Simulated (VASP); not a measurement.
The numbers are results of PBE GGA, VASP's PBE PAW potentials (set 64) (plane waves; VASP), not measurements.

VASP input:

**INCAR**
```
SYSTEM = Mg31ZnO32
PREC = Normal
ENCUT = 400
EDIFF = 1E-5
NELM = 100
ALGO = Fast
LREAL = Auto
LASPH = .TRUE.
ISMEAR = 0
SIGMA = 0.05
GGA = PE
LMAXMIX = 4
LWAVE = .FALSE.
LCHARG = .FALSE.
NELMIN = 4
ISYM = 0
NELECT = 264.0
IBRION = 2
ISIF = 2
NSW = 60
EDIFFG = -0.03
```

File POSCAR:
```
Mg31ZnO32
1.0
  8.4869590160   0.0000000000   0.0000000000
  0.0000000000   8.4869590160   0.0000000000
  0.0000000000   0.0000000000   8.4869590160
Mg O Zn
31 32 1
direct
  0.5000000000   0.0000000000   0.0000000000
  0.7500000000   0.2500000000   0.0000000000
  0.7500000000   0.0000000000   0.2500000000
  0.0000000000   0.0000000000   0.0000000000
  0.2500000000   0.2500000000   0.0000000000
  0.5000000000   0.5000000000   0.0000000000
  0.7500000000   0.7500000000   0.0000000000
  0.2500000000   0.0000000000   0.2500000000
  0.4971150000   0.2448860000   0.2550740000
  0.7487060000   0.4985600000   0.2518000000
  0.5000000000   0.0000000000   0.5000000000
  0.7532020000   0.2477670000   0.5056790000
  0.7500000000   0.0000000000   0.7500000000
  0.0000000000   0.5000000000   0.0000000000
  0.2500000000   0.7500000000   0.0000000000
  0.0000000000   0.2500000000   0.2500000000
  0.2463090000   0.5026630000   0.2513950000
  0.5010010000   0.7512370000   0.2477060000
  0.0000000000   0.0000000000   0.5000000000
  0.2547160000   0.2490520000   0.5006190000
  0.7445650000   0.7479980000   0.4992230000
  0.2500000000   0.0000000000   0.7500000000
  0.5021870000   0.2450210000   0.7500740000
  0.7463280000   0.5042800000   0.7494440000
  0.0000000000   0.7500000000   0.2500000000
  0.0000000000   0.5000000000   0.5000000000
  0.2521880000   0.7547220000   0.4979510000
  0.0000000000   0.2500000000   0.7500000000
  0.2553360000   0.4962920000   0.7554160000
  0.5042320000   0.7488460000   0.7551470000
  0.0000000000   0.7500000000   0.7500000000
  0.7500000000   0.2500000000   0.2500000000
  0.0000000000   0.5000000000   0.2500000000
  0.0000000000   0.2500000000   0.5000000000
  0.2500000000   0.2500000000   0.2500000000
  0.4986660000   0.4980460000   0.2501570000
  0.7500000000   0.7500000000   0.2500000000
  0.0000000000   0.0000000000   0.2500000000
  0.4949630000   0.2444420000   0.4958720000
  0.7505540000   0.5055500000   0.5047190000
  0.0000000000   0.7500000000   0.5000000000
  0.7500000000   0.2500000000   0.7500000000
  0.0000000000   0.5000000000   0.7500000000
  0.0000000000   0.2500000000   0.0000000000
  0.2500000000   0.7500000000   0.2500000000
  0.5000000000   0.0000000000   0.2500000000
  0.2513970000   0.4972140000   0.5020760000
  0.5012560000   0.7522670000   0.5004790000
  0.7500000000   0.0000000000   0.5000000000
  0.2500000000   0.2500000000   0.7500000000
  0.5014420000   0.5055630000   0.7519670000
  0.7500000000   0.7500000000   0.7500000000
  0.0000000000   0.0000000000   0.7500000000
  0.5000000000   0.2500000000   0.0000000000
  0.7500000000   0.5000000000   0.0000000000
  0.0000000000   0.7500000000   0.0000000000
  0.2500000000   0.0000000000   0.5000000000
  0.2500000000   0.7500000000   0.7500000000
  0.5000000000   0.0000000000   0.7500000000
  0.2500000000   0.5000000000   0.0000000000
  0.5000000000   0.7500000000   0.0000000000
  0.7500000000   0.0000000000   0.0000000000
  0.2500000000   0.0000000000   0.0000000000
  0.4993690000   0.4967270000   0.5045810000
```

**KPOINTS**
```
Regular mesh
0
G
1 1 1
```

POTCAR, in this order: Mg O Zn (PBE.64 set). Program: vasp_gam.

The resulting files:

OSZICAR:
```
       N       E                     dE             d eps       ncg     rms          rms(c)
DAV:   1     0.287360881537E+04    0.28736E+04   -0.11770E+05   330   0.134E+03
DAV:   2    -0.517335058758E+02   -0.29253E+04   -0.27961E+04   466   0.368E+02
DAV:   3    -0.420778446753E+03   -0.36904E+03   -0.36402E+03   375   0.149E+02
DAV:   4    -0.432563641614E+03   -0.11785E+02   -0.11716E+02   396   0.295E+01
DAV:   5    -0.432741874186E+03   -0.17823E+00   -0.17797E+00   388   0.428E+00    0.427E+01
RMM:   6    -0.390311839460E+03    0.42430E+02   -0.27104E+02   364   0.382E+01    0.310E+01
RMM:   7    -0.385049665461E+03    0.52622E+01   -0.33506E+01   330   0.132E+01    0.111E+01
RMM:   8    -0.383816092516E+03    0.12336E+01   -0.61047E+00   330   0.554E+00    0.593E+00
RMM:   9    -0.384064798975E+03   -0.24871E+00   -0.14924E+00   330   0.390E+00    0.711E+00
RMM:  10    -0.383902522406E+03    0.16228E+00   -0.15546E-01   332   0.131E+00    0.612E+00
RMM:  11    -0.383886149263E+03    0.16373E-01   -0.12904E-01   334   0.848E-01    0.661E+00
RMM:  12    -0.383865617380E+03    0.20532E-01   -0.35046E-01   364   0.120E+00    0.247E+00
RMM:  13    -0.383840369574E+03    0.25248E-01   -0.21091E-01   343   0.123E+00    0.194E+00
RMM:  14    -0.383801394291E+03    0.38975E-01   -0.11428E-01   345   0.776E-01    0.160E+00
RMM:  15    -0.383771983750E+03    0.29411E-01   -0.26098E-02   334   0.357E-01    0.125E+00
RMM:  16    -0.383759165888E+03    0.12818E-01   -0.13126E-02   360   0.218E-01    0.114E+00
RMM:  17    -0.383746918039E+03    0.12248E-01   -0.63072E-03   342   0.191E-01    0.903E-01
RMM:  18    -0.383738749784E+03    0.81683E-02   -0.98407E-03   348   0.170E-01    0.583E-01
RMM:  19    -0.383736898611E+03    0.18512E-02   -0.41011E-03   354   0.171E-01    0.278E-01
RMM:  20    -0.383739546516E+03   -0.26479E-02   -0.50608E-03   355   0.169E-01    0.101E+00
RMM:  21    -0.383736537401E+03    0.30091E-02   -0.50644E-04   330   0.662E-02    0.462E-01
RMM:  22    -0.383736279840E+03    0.25756E-03   -0.29786E-04   325   0.402E-02    0.308E-01
RMM:  23    -0.383735987793E+03    0.29205E-03   -0.33007E-04   332   0.448E-02    0.496E-02
RMM:  24    -0.383736042645E+03   -0.54853E-04   -0.34347E-05   236   0.201E-02    0.558E-02
RMM:  25    -0.383736031456E+03    0.11189E-04   -0.18923E-05   210   0.128E-02    0.202E-02
RMM:  26    -0.383736038668E+03   -0.72118E-05   -0.79136E-06   196   0.781E-03
   1 F= -.38373604E+03 E0= -.38369285E+03  d E =-.383736E+03
       N       E                     dE             d eps       ncg     rms          rms(c)
DAV:   1    -0.383866539709E+03   -0.13051E+00   -0.29260E+01   340   0.148E+01    0.106E+00
RMM:   2    -0.383954170577E+03   -0.87631E-01   -0.67302E-01   330   0.213E+00    0.376E+00
RMM:   3    -0.383922858638E+03    0.31312E-01   -0.79432E-02   330   0.918E-01    0.860E-01
RMM:   4    -0.383918592457E+03    0.42662E-02   -0.16884E-02   335   0.384E-01    0.459E-01
RMM:   5    -0.383915515730E+03    0.30767E-02   -0.54397E-03   330   0.196E-01    0.255E-01
RMM:   6    -0.383914726701E+03    0.78903E-03   -0.58767E-03   331   0.188E-01    0.285E-01
RMM:   7    -0.383914563339E+03    0.16336E-03   -0.87829E-04   328   0.846E-02    0.157E-01
RMM:   8    -0.383914479213E+03    0.84126E-04   -0.19460E-04   309   0.367E-02    0.474E-02
RMM:   9    -0.383914482546E+03   -0.33331E-05   -0.44030E-05   258   0.185E-02
   2 F= -.38391448E+03 E0= -.38387045E+03  d E =-.178444E+00
       N       E                     dE             d eps       ncg     rms          rms(c)
DAV:   1    -0.383925466556E+03   -0.10987E-01   -0.84090E+00   372   0.791E+00    0.565E-01
RMM:   2    -0.383946910756E+03   -0.21444E-01   -0.18539E-01   330   0.113E+00    0.156E+00
RMM:   3    -0.383941542725E+03    0.53680E-02   -0.20320E-02   331   0.474E-01    0.520E-01
RMM:   4    -0.383939666146E+03    0.18766E-02   -0.47821E-03   332   0.205E-01    0.227E-01
RMM:   5    -0.383938843938E+03    0.82221E-03   -0.13610E-03   330   0.101E-01    0.125E-01
RMM:   6    -0.383938586050E+03    0.25789E-03   -0.17172E-03   332   0.999E-02    0.130E-01
RMM:   7    -0.383938514614E+03    0.71436E-04   -0.32845E-04   315   0.493E-02    0.717E-02
RMM:   8    -0.383938498601E+03    0.16013E-04   -0.60129E-05   286   0.216E-02    0.278E-02
RMM:   9    -0.383938498726E+03   -0.12557E-06   -0.14567E-05   199   0.114E-02
   3 F= -.38393850E+03 E0= -.38389477E+03  d E =-.202460E+00
       N       E                     dE             d eps       ncg     rms          rms(c)
DAV:   1    -0.383950213992E+03   -0.11715E-01   -0.36709E+00   364   0.548E+00    0.390E-01
RMM:   2    -0.383963948227E+03   -0.13734E-01   -0.79836E-02   330   0.795E-01    0.163E+00
RMM:   3    -0.383956108965E+03    0.78393E-02   -0.10475E-02   330   0.341E-01    0.318E-01
RMM:   4    -0.383955961058E+03    0.14791E-03   -0.19455E-03   330   0.135E-01    0.132E-01
RMM:   5    -0.383955647370E+03    0.31369E-03   -0.52054E-04   330   0.671E-02    0.797E-02
RMM:   6    -0.383955542121E+03    0.10525E-03   -0.64462E-04   330   0.626E-02    0.702E-02
RMM:   7    -0.383955525676E+03    0.16445E-04   -0.11505E-04   303   0.293E-02    0.409E-02
RMM:   8    -0.383955520090E+03    0.55858E-05   -0.21895E-05   214   0.130E-02
   4 F= -.38395552E+03 E0= -.38391210E+03  d E =-.170214E-01
       N       E                     dE             d eps       ncg     rms          rms(c)
DAV:   1    -0.383956267110E+03   -0.74143E-03   -0.19957E+00   364   0.404E+00    0.276E-01
RMM:   2    -0.383962536446E+03   -0.62693E-02   -0.43064E-02   330   0.580E-01    0.924E-01
RMM:   3    -0.383959649941E+03    0.28865E-02   -0.51779E-03   330   0.239E-01    0.216E-01
RMM:   4    -0.383959443703E+03    0.20624E-03   -0.99319E-04   330   0.959E-02    0.893E-02
RMM:   5    -0.383959285041E+03    0.15866E-03   -0.26718E-04   329   0.478E-02    0.539E-02
RMM:   6    -0.383959228392E+03    0.56649E-04   -0.34338E-04   329   0.449E-02    0.441E-02
RMM:   7    -0.383959222783E+03    0.56091E-05   -0.55717E-05   291   0.209E-02
   5 F= -.38395922E+03 E0= -.38391605E+03  d E =-.207241E-01
       N       E                     dE             d eps       ncg     rms          rms(c)
DAV:   1    -0.383960983647E+03   -0.17553E-02   -0.74407E-01   364   0.248E+00    0.160E-01
RMM:   2    -0.383962547113E+03   -0.15635E-02   -0.16040E-02   330   0.344E-01    0.202E-01
RMM:   3    -0.383962435269E+03    0.11184E-03   -0.13181E-03   330   0.115E-01    0.148E-01
RMM:   4    -0.383962298369E+03    0.13690E-03   -0.30960E-04   331   0.556E-02    0.659E-02
RMM:   5    -0.383962239411E+03    0.58958E-04   -0.82923E-05   313   0.280E-02    0.315E-02
RMM:   6    -0.383962217097E+03    0.22315E-04   -0.11007E-04   311   0.252E-02    0.209E-02
RMM:   7    -0.383962214116E+03    0.29803E-05   -0.19260E-05   199   0.121E-02
   6 F= -.38396221E+03 E0= -.38391909E+03  d E =-.299133E-02
       N       E                     dE             d eps       ncg     rms          rms(c)
DAV:   1    -0.383961977521E+03    0.23958E-03   -0.66561E-01   364   0.234E+00    0.153E-01
RMM:   2    -0.383963364910E+03   -0.13874E-02   -0.14400E-02   330   0.325E-01    0.172E-01
RMM:   3    -0.383963239488E+03    0.12542E-03   -0.11263E-03   330   0.104E-01    0.117E-01
RMM:   4    -0.383963167236E+03    0.72252E-04   -0.26467E-04   334   0.509E-02    0.737E-02
RMM:   5    -0.383963109270E+03    0.57966E-04   -0.71697E-05   308   0.264E-02    0.303E-02
RMM:   6    -0.383963089693E+03    0.19578E-04   -0.96421E-05   306   0.232E-02    0.194E-02
RMM:   7    -0.383963086829E+03    0.28636E-05   -0.16717E-05   199   0.112E-02
   7 F= -.38396309E+03 E0= -.38391995E+03  d E =-.386405E-02
```

File OUTCAR:
```
------------------------ aborting loop because EDIFF is reached ----------------------------------------
  FORCE on cell =-STRESS in cart. coord.  units (eV):
  Direction    XX          YY          ZZ          XY          YZ          ZX
  --------------------------------------------------------------------------------------
  Total      -31.6193125    -31.5316177    -31.5289318     -0.0004748     -0.0188274      0.0042590
  in kB      -82.8717845    -82.6419431    -82.6349036     -0.0012444     -0.0493453      0.0111626
  external PRESSURE =     -82.7162104 kB  Pullay stress =       0.0000000 kB
  volume of cell :      611.30
      direct lattice vectors                 reciprocal lattice vectors
     8.486959016  0.000000000  0.000000000     0.117827834  0.000000000  0.000000000
     0.000000000  8.486959016  0.000000000     0.000000000  0.117827834  0.000000000
     0.000000000  0.000000000  8.486959016     0.000000000  0.000000000  0.117827834
  FREE ENERGIE OF THE ION-ELECTRON SYSTEM (eV)
  ---------------------------------------------------
  free  energy   TOTEN  =      -383.9630868289 eV

  energy  without entropy=     -383.8768126802  energy(sigma->0) =     -383.91994975

 reached required accuracy - stopping structural energy minimisation
```
(Selected blocks of OUTCAR.)

CONTCAR:
```
Mg31ZnO32
   1.00000000000000
     8.4869590160000001    0.0000000000000000    0.0000000000000000
     0.0000000000000000    8.4869590160000001    0.0000000000000000
     0.0000000000000000    0.0000000000000000    8.4869590160000001
  Mg              O               Zn
    31    32     1
Direct
     0.5000437812305385    0.9997770716471707    0.0003784456387983
     0.7500563583775102    0.2499720394840042    0.0005806855846473
     0.7499784376527885    0.0000043335661788    0.2502911432815336
     0.0000627493945768    0.9999771379898945    0.0002406842049727
     0.2500111995619761    0.2498547808765010    0.0005015382227694
     0.5000616108981201    0.4997656514333061    0.0008423004039864
     0.7500377463651848    0.7499016060199108    0.0005172907152491
     0.2497324503443502    0.9997775138245077    0.2501619277066408
     0.4998417467301137    0.2496210266617849    0.2507625200222184
     0.7499426646774993    0.4998822340774967    0.2506924930475992
     0.5000688011158823    0.9998578720345320    0.5002299938998050
     0.7500147894959432    0.2497263685228209    0.5004861721018372
     0.7503322430769033    0.9999253984618539    0.7503003244320517
     0.0000327669726188    0.5000644767138669    0.0005623131627371
     0.2499688374485322    0.7498724826360486    0.0003553259431509
     0.9998596160383445    0.2500589892816681    0.2505281868893069
     0.2498716521300598    0.4996253416806151    0.2506658792483409
     0.4998862643688697    0.7497549844755944    0.2505032848907511
     0.0000593298420470    0.9999231725456080    0.5000455609383654
     0.2501948426995259    0.2496930265952498    0.5004134414131136
     0.7500453298964854    0.7499006182680028    0.5003901161016452
     0.2501716493668318    0.9998678617766914    0.7503163561501098
     0.5001665024526920    0.2497135059594164    0.7505745927979269
     0.7500372786790531    0.5000657360447252    0.7506824706280372
     0.9998894408137819    0.7498226101945040    0.2503750186087468
     0.0000419075003177    0.4999814321517190    0.5006650852906831
     0.2501119283733818    0.7498173805390650    0.5003243432222314
     0.0002201032346441    0.2501240537538806    0.7503314602292440
     0.2502923008740426    0.4999830690112717    0.7506175710295487
     0.5002265878368383    0.7497284581744228    0.7504933830068107
     0.0003356244371792    0.7499875497325348    0.7502592058621030
     0.7497376591785909    0.2501247636634538    0.2506565697712001
     0.9999139105224417    0.4999172283638956    0.2504789552815369
     0.9999764904614593    0.2498837741312203    0.5006169973543673
     0.2502126720641555    0.2500419789423231    0.2507782814744123
     0.4998452617851872    0.4997174855543812    0.2477257279930600
     0.7496340865536792    0.7496371241350704    0.2506970793794109
     0.9998347341975848    0.9999276576034540    0.2500746651320124
     0.4999821861448314    0.2464083445916185    0.5006048370606296
     0.7527613332959004    0.4999022275626206    0.5006073149095916
     0.0001361461273658    0.7499496133172446    0.5003650165797843
     0.7501637920761935    0.2500080664201295    0.7503636190270569
     0.0002417179022777    0.5000556933211578    0.7506850019840630
     0.9999559918351696    0.2500887321887352    0.0003335061934111
     0.2501090896786969    0.7495160293214801    0.2505816965137211
     0.4998726779955520    0.9998335691310059    0.2500588709292757
     0.2474239389971517    0.4998725243714907    0.5004554623368769
     0.5000966210054716    0.7528998638105641    0.5003710945728187
     0.7505216735424350    0.9998473225301611    0.5002927039740367
     0.2503377612405128    0.2501275131105358    0.7502903956925966
     0.5001280974231745    0.4997183448132151    0.7535780355372470
     0.7499892702061506    0.7495548843305485    0.7501197850018342
     0.0002772410414263    0.0000117082604330    0.7502491287530109
     0.5001052535659707    0.2495618483529800    0.0006280634337791
     0.7502890823283564    0.4998406119923666    0.0008351193825408
     0.0000228679766842    0.7499735541574575    0.0002601460874030
     0.2497466291588339    0.9996757717228291    0.5002558535128316
     0.2503794082323101    0.7497071154844023    0.7501441513661598
     0.5002634608924059    0.9998678554534886    0.7507360461420830
     0.2497783174932867    0.4998261850618367    0.0006128989461922
     0.5000408440364934    0.7498989645392590    0.0005839433883219
     0.7502941268954786    0.0000515717980420    0.0003771962849216
     0.2498022616963261    0.9998697228967094    0.0002675922020832
     0.5000608525618042    0.4997875649310555    0.5006041291267738
```

At this cut-off the stress carries a Pulay error, which pulls relaxed volumes low. The cell is charged, with a uniform compensating background; its energy and pressure are uncorrected for this and can't be compared directly with a neutral cell's. The supercell is sampled at Γ alone, which is coarse: total energies, pressure and levels can be off, energies of defects by several tenths of an eV.

The cell is a supercell with a defect, built from MgO (rock salt): Zn_Mg, charge +2. Zn has the same valence as Mg, so the two missing electrons don't empty a level of the defect: they leave holes smeared over several nearly degenerate levels at the top of the valence band. The run is not spin-polarised, so no state with unpaired spins was tried.
